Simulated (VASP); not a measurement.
# LiAlH4 (R-3m) in VASP: single point with PBE

Aim: the single point of LiAlH4 with PBE.

Everything below comes from runs of VASP 6.6.1. Logs are shortened: lines on timing, memory, paths and dates and some standing lists are left out, and cuts for length are marked.

## (1) The cell of the first run

The structure is trigonal, space group R-3m (No. 166). Conventional cell: a = 3.294 Å, b = 3.294 Å, c = 15.071 Å, α = 90.00°, β = 90.00°, γ = 120.00°. Li (site symmetry -3m) has 8 H at 2.07 to 2.28 Å within 2.7 Å. Al (site symmetry -3m) has 8 H at 1.69 to 1.92 Å within 2.2 Å. Within 2.2 Å of H (site symmetry 3m) lie 1 Al at 1.69 Å and 3 Li at 2.07 Å. H (site symmetry 3m) has 3 Al at 1.92 Å and 6 H at 1.96 to 2.40 Å and 1 Li at 2.28 Å within 2.5 Å.

## (2) Single point, PBE

Input file POSCAR:

```
LiAlH4
1.0
    1.6468844128      0.9508291591      5.0236052600
   -1.6468844128      0.9508291591      5.0236052600
    0.0000000000     -1.9016583182      5.0236052600
Li Al H
1 1 4
Direct
    0.0000000000      0.0000000000      0.0000000000
    0.5000000000      0.5000000000      0.5000000000
    0.6120042590      0.6120042590      0.6120042590
    0.1514621332      0.1514621332      0.1514621332
    0.8485378668      0.8485378668      0.8485378668
    0.3879957410      0.3879957410      0.3879957410
```

Input file INCAR.step1:

```
SYSTEM = LiAlH4
PREC = Accurate
ENCUT = 520
EDIFF = 1E-6
ISMEAR = 0
SIGMA = 0.1
LREAL = .False.
LASPH = .True.
NELM = 100
ALGO = Normal
ISIF = 2
LWAVE = .False.
LCHARG = .True.
GGA = PE
NBANDS = 14
```

Input file KPOINTS.step1:

```
Automatic mesh
0
Gamma
  12 12 12
  0 0 0
```

Input file INCAR.step2:

```
SYSTEM = LiAlH4
PREC = Accurate
ENCUT = 520
EDIFF = 1E-6
ISMEAR = -5
SIGMA = 0.1
LREAL = .False.
LASPH = .True.
NELM = 100
ALGO = Normal
ISIF = 2
LWAVE = .False.
LCHARG = .False.
GGA = PE
LORBIT = 10
NEDOS = 1001
ICHARG = 11
```

Input file KPOINTS.step2:

```
Automatic mesh
0
Gamma
  18 18 18
  0 0 0
```

Potentials or basis: VASP PAW PBE potentials, release 64 (Li_sv, Al, H).

On the command line:

```console
$ cat potpaw_PBE.64/Li_sv/POTCAR potpaw_PBE.64/Al/POTCAR potpaw_PBE.64/H/POTCAR > POTCAR
$ cp INCAR.step1 INCAR
$ cp KPOINTS.step1 KPOINTS
$ mpirun -np 1 vasp_std > vasp.out
$ cp INCAR.step2 INCAR
$ cp KPOINTS.step2 KPOINTS
$ mpirun -np 1 vasp_std > vasp.out
```

OUTCAR:

```text
SYSTEM = LiAlH4
   PREC = Accurate
   ENCUT = 520
   EDIFF = 1E-6
   ISMEAR = -5
   LREAL = .False.
   LASPH = .True.
   NELM = 100
   ISIF = 2
   GGA = PE
   LORBIT = 10
   ICHARG = 11

 ion  position               nearest neighbor table
   1  0.000  0.000  0.000-
   2  0.500  0.500  0.500-   3 1.69   6 1.69   4 1.92   4 1.92   5 1.92   5 1.92   4 1.92   5 1.92

   3  0.612  0.612  0.612-   2 1.69
   4  0.151  0.151  0.151-   2 1.92   2 1.92   2 1.92
   5  0.849  0.849  0.849-   2 1.92   2 1.92   2 1.92
   6  0.388  0.388  0.388-   2 1.69

  LATTYP: Found a trigonal (rhomboedric) cell.
 ALAT       =     5.3714908701
 COS(alpha) =     0.8119962335

  Lattice vectors:

 A1 = (   1.6468844128,   0.9508291591,   5.0236052600)
 A2 = (  -1.6468844128,   0.9508291591,   5.0236052600)
 A3 = (   0.0000000000,  -1.9016583182,   5.0236052600)

Analysis of symmetry for initial positions (statically):
=====================================================================
 Subroutine PRICEL returns:
 Original cell was already a primitive cell.

 Routine SETGRP: Setting up the symmetry group for a
 trigonal (rhombohedral) supercell.

 Subroutine GETGRP returns: Found 12 space group operations
 (whereof 12 operations were pure point group operations)
 out of a pool of 12 trial point group operations.

The static configuration has the point symmetry D_3d.

Analysis of symmetry for dynamics (positions and initial velocities):
=====================================================================
 Subroutine PRICEL returns:
 Original cell was already a primitive cell.

 Routine SETGRP: Setting up the symmetry group for a
 trigonal (rhombohedral) supercell.

 Subroutine GETGRP returns: Found 12 space group operations
 (whereof 12 operations were pure point group operations)
 out of a pool of 12 trial point group operations.

The dynamic configuration has the point symmetry D_3d.

 Subroutine INISYM returns: Found 12 space group operations
 (whereof 12 operations are pure point group operations),
 and found     1 'primitive' translations

----------------------------------------------------------------------------------------

                                     Primitive cell

  volume of cell :      47.1990

  direct lattice vectors                    reciprocal lattice vectors
     1.646884413  0.950829159  5.023605260     0.303603578  0.175285607  0.066353409
    -1.646884413  0.950829159  5.023605260    -0.303603578  0.175285607  0.066353409
     0.000000000 -1.901658318  5.023605260     0.000000000 -0.350571215  0.066353409

  length of vectors
     5.371490870  5.371490870  5.371490870     0.356795392  0.356795392  0.356795392

  position of ions in fractional coordinates (direct lattice)
     0.000000000  0.000000000  0.000000000
     0.500000000  0.500000000  0.500000000
     0.612004259  0.612004259  0.612004259
     0.151462133  0.151462133  0.151462133
     0.848537867  0.848537867  0.848537867
     0.387995741  0.387995741  0.387995741

  ion indices of the primitive-cell ions
   primitive index   ion index
                 1           1
                 2           2
                 3           3
                 4           4
                 5           5
                 6           6

----------------------------------------------------------------------------------------

 KPOINTS: Automatic mesh

Automatic generation of k-mesh.
 Grid dimensions read from file:
 generate k-points for:   18   18   18

 Generating k-lattice:

  Cartesian coordinates                     Fractional coordinates (reciprocal lattice)
     0.016866865  0.009738089  0.003686300     0.055555556  0.000000000  0.000000000
    -0.016866865  0.009738089  0.003686300     0.000000000  0.055555556  0.000000000
     0.000000000 -0.019476179  0.003686300     0.000000000  0.000000000  0.055555556

  Length of vectors
     0.019821966  0.019821966  0.019821966

  Shift w.r.t. Gamma in fractional coordinates (k-lattice)
     0.000000000  0.000000000  0.000000000

 TETIRR: Found   2916 inequivalent tetrahedra from    34992

 Subroutine IBZKPT returns following result:
 ===========================================

 Found    580 irreducible k-points:

 Following reciprocal coordinates:
            Coordinates               Weight
  0.000000  0.000000  0.000000      1.000000
  0.055556  0.000000  0.000000      6.000000
  0.111111  0.000000  0.000000      6.000000
  0.166667 -0.000000  0.000000      6.000000
  0.222222  0.000000 -0.000000      6.000000
  0.277778  0.000000  0.000000      6.000000
[... 16 lines left out ...]
 -0.277778  0.055556  0.000000     12.000000
 -0.222222  0.055556  0.000000     12.000000
 [... further k-points ...]
   k-points           NKPTS =    580   k-points in BZ     NKDIM =    580   number of bands    NBANDS=      9
   number of dos      NEDOS =   1001   number of ions     NIONS =      6
   total plane-waves  NPLWV =  64000
   dimension x,y,z NGX =    40 NGY =   40 NGZ =   40
   dimension x,y,z NGXF=    80 NGYF=   80 NGZF=   80
   ions per type =               1   1   4
   NGX,Y,Z   is equivalent  to a cutoff of  12.38, 12.38, 12.38 a.u.
   NGXF,Y,Z  is equivalent  to a cutoff of  24.76, 24.76, 24.76 a.u.
 SYSTEM =  LiAlH4
   PREC   = accura    normal or accurate (medium, high low for compatibility)
   ISTART =      0    job   : 0-new  1-cont  2-samecut
   ICHARG =     11    charge: 1-file 2-atom 10-const
   ISPIN  =      1    spin polarized calculation?
   LNONCOLLINEAR =      F non collinear calculations
   LSORBIT =      F    spin-orbit coupling
   LASPH  =      T    aspherical Exc in radial PAW
   ENCUT  =  520.0 eV  38.22 Ry    6.18 a.u.   9.99  9.99  9.99*2*pi/ulx,y,z
   NELM   =    100;   NELMIN=  2; NELMDL=  0     # of ELM steps
   EDIFF  = 0.1E-05   stopping-criterion for ELM
   LREAL  =      F    real-space projection
   EDIFFG = 0.1E-04   stopping-criterion for IOM
   NSW    =      0    number of steps for IOM
   IBRION =     -1    ionic relax: 0-MD 1-quasi-New 2-CG
   NFREE  =      0    steps in history (QN), initial steepest desc. (CG)
   ISIF   =      2    stress and relaxation
   ISYM   =      2    0-nonsym 1-usesym 2-fastsym
   POTIM  = 0.5000    time-step for ionic-motion
   TEBEG  =    0.0;   TEEND  =   0.0 temperature during run
   PSTRESS=    0.0 pullay stress
   NELECT =      10.0000    total number of electrons
   NUPDOWN=      -1.0000    fix difference up-down
   EMIN   =  10.00;   EMAX   =-10.00  energy-range for DOS
   EFERMI =   0.00;   METHOD = LEGACY
   ISMEAR =    -5;   SIGMA  =   0.10  broadening in eV -4-tet -1-fermi 0-gaus
   EFERMI_NEDOS =   21; number of points for ismear=-14 and -15
   IALGO  =     38    algorithm
   IMIX   =      4    mixing-type and parameters
     AMIX     =   0.40;   BMIX     =  1.00
     AMIX_MAG =   1.60;   BMIX_MAG =  1.00
  volume/ion in A,a.u.               =       7.87        53.09
  Fermi-wavevector in a.u.,A,eV,Ry     =   0.975957  1.844291 12.959443  0.952492
  Thomas-Fermi vector in A             =   2.106538
   LORBIT       =     10    0 simple, 1 ext, 2 COOP (PROOUT), +10 PAW based schemes
   GGA     = PE    functional components
   LHFCALC =     F    Hartree Fock is set to
   AEXX    =    0.0000 exact exchange contribution
   IVDW    =     0    specifies the selected vdW correction
   LEPSILON=     F    determine dielectric tensor
   LRPA    =     F    only Hartree local field effects (RPA)
 non-spin polarized calculation
 Fermi weights with tetrahedron method with Bloechl corrections
  energy-cutoff  :      520.00
  volume of cell :       47.20
 maximum number of plane-waves:      1286

 number of electron      10.0000005 magnetization

 Free energy of the ion-electron system (eV)
  ---------------------------------------------------
  ext. energy  EPLUGINS =         0.00000000
  ---------------------------------------------------
  free energy    TOTEN  =       -19.18435782 eV

  energy without entropy =      -19.18435782  energy(sigma->0) =      -19.18435782

 E-fermi :   4.6207     XC(G=0):  -8.9262

 val. band max:        4.6291961365   @ k =   0.2222   0.2222   0.1111
 cond. band min:       4.5843053064   @ k =  -0.1667   0.2778   0.0556
 fundamental gap:     -0.0448908301
 Fermi energy:         4.6206601635

 k-point     1 :       0.0000    0.0000    0.0000
  band No.  band energies     occupation
      1     -43.3334      2.00000
      2      -7.6883      2.00000
      3      -1.8610      2.00000
      4      -1.1716      2.00000
      5       5.5916      0.00000
      6      10.3777      0.00000
      7      10.3946      0.00000
      8      10.6112      0.00000
      9      10.6112      0.00000

 k-point     2 :       0.0556    0.0000    0.0000
  band No.  band energies     occupation
      1     -43.3333      2.00000
      2      -7.6354      2.00000
      3      -1.8527      2.00000
      4      -1.1250      2.00000
      5       5.3739      0.00000
      6       9.3562      0.00000
      7      10.1294      0.00000
      8      10.2504      0.00000
      9      11.1949      0.00000
[... 253 lines left out ...]
 k-point    24 :      -0.2222    0.0556    0.0000
  band No.  band energies     occupation
      1     -43.3306      2.00000
      2      -6.5939      2.00000
      3      -1.3537      2.00000
      4      -0.8776      2.00000
      5       2.4373      2.00000
      6       6.1096      0.00000
      7       7.1650      0.00000
      8       9.0507      0.00000
      9      10.9664      0.00000

 [... further k-points ...]

------------------------ aborting loop because EDIFF is reached ----------------------------------------

  FORCE on cell =-STRESS in cart. coord.  units (eV):
  Direction    XX          YY          ZZ          XY          YZ          ZX
  --------------------------------------------------------------------------------------
  -------------------------------------------------------------------------------------
  Total       -0.0568371     -0.0568371     -0.0595713      0.0000000     -0.0000000     -0.0000000
  in kB       -1.9293446     -1.9293446     -2.0221582      0.0000000     -0.0000000     -0.0000000
  external PRESSURE =      -1.9602825 kB  Pullay stress =       0.0000000 kB

 VOLUME and BASIS-vectors are now :
 -----------------------------------------------------------------------------
  energy-cutoff  :      520.00
  volume of cell :       47.20
      direct lattice vectors                 reciprocal lattice vectors
     1.646884413  0.950829159  5.023605260     0.303603578  0.175285607  0.066353409
    -1.646884413  0.950829159  5.023605260    -0.303603578  0.175285607  0.066353409
     0.000000000 -1.901658318  5.023605260     0.000000000 -0.350571215  0.066353409

 POSITION                                       TOTAL-FORCE (eV/Angst)
 -----------------------------------------------------------------------------------
      0.00000      0.00000      0.00000         0.000000     -0.000000      0.000000
      0.00000      0.00000      7.53541         0.000000     -0.000000      0.000000
      0.00000      0.00000      9.22340        -0.000000     -0.000000     -0.014635
      0.00000      0.00000      2.28266        -0.000000      0.000000     -0.015311
      0.00000      0.00000     12.78816        -0.000000     -0.000000      0.015311
      0.00000      0.00000      5.84741        -0.000000     -0.000000      0.014635
 -----------------------------------------------------------------------------------
    total drift:                               -0.000000      0.000000     -0.000000

  FREE ENERGIE OF THE ION-ELECTRON SYSTEM (eV)
  ---------------------------------------------------
  free  energy   TOTEN  =       -19.1843578225 eV

  energy  without entropy=      -19.1843578225  energy(sigma->0) =      -19.18435782

 total charge

# of ion       s       p       d       tot
------------------------------------------
    1        2.007   0.040   0.000   2.047
    2        0.344   0.350   0.000   0.693
    3        0.569   0.005   0.000   0.574
    4        0.574   0.011   0.000   0.585
    5        0.574   0.011   0.000   0.585
    6        0.569   0.005   0.000   0.574
--------------------------------------------------
tot          4.635   0.423   0.000   5.058
```

It took 3.4 min on 1 thread of Intel Xeon 6975P-C (Granite Rapids), shared host; peak memory 0.44 GiB.

Results:

```yaml
Valence_electrons_inside_the_program's_atomic_spheres: Li 2.05; Al 0.69; H 0.57, 0.58 (each value once)
```

Levels at points of the mesh, in eV from the Fermi level:
```tsv
k point	band 1	band 2	band 3	band 4	band 5	band 6	band 7	band 8	band 9
(0.00, 0.00, 0.00)	-47.95	-12.31	-6.48	-5.79	0.97	5.76	5.77	5.99	5.99
(0.50, 0.00, 0.00)	-47.95	-8.27	-8.18	-5.11	-4.00	1.45	2.08	2.74	3.74
(0.50, 0.50, 0.00)	-47.95	-8.17	-7.79	-6.47	-3.06	0.16	2.27	3.87	4.91
(0.50, 0.50, 0.50)	-47.95	-12.07	-8.45	-2.96	0.42	4.58	6.00	6.00	6.95
```

Caveat: the cutoff is under 1.25 times the usual one of these potentials, so pressure, stress and relaxed cells hold a basis-set (Pulay) error.
